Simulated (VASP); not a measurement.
Band gaps of CsI (CsCl type) from VASP (PAW), without and with spin-orbit coupling. Semilocal levels are at their own relaxed cell, hybrids and mBJ at PBE's; 0.00 means no gap at that level. mBJ is a potential without an energy functional, so only the levels count. Unless said otherwise, spin-orbit coupling is left out, though it shifts the bands of the heavy elements here.

The cell of the mBJ (TB09) run:

```cif
data_CsI
_chemical_formula_sum 'Cs1 I1'
_space_group_name_H-M_alt 'P 1'
_space_group_IT_number 1
_cell_length_a 4.67092
_cell_length_b 4.67092
_cell_length_c 4.67092
_cell_angle_alpha 90.000
_cell_angle_beta 90.000
_cell_angle_gamma 90.000
loop_
_space_group_symop_operation_xyz
  'x, y, z'
loop_
_atom_site_label
_atom_site_type_symbol
_atom_site_fract_x
_atom_site_fract_y
_atom_site_fract_z
_atom_site_occupancy
Cs1 Cs 0.00000 0.00000 0.00000 1
I1 I 0.50000 0.50000 0.50000 1
```

```
level       gap without SOC (eV)  gap with SOC (eV)  shift (eV)
----------  --------------------  -----------------  ----------
mBJ (TB09)                  5.27                [?]         [?]
```

Problem. Some entries are withheld; supply them.

Solution. 
- mBJ (TB09), gap with SOC (eV): 5.03
- mBJ (TB09), shift (eV): -0.24

Only levels that ran to the end are used. Left out are those held back, those with too coarse a band path, GW runs whose mesh misses a band edge, hybrids' fits of cells that aren't cubic and levels without matching references; a question may draw on a part of the rest.

The compound is CsI in the CsCl type structure.
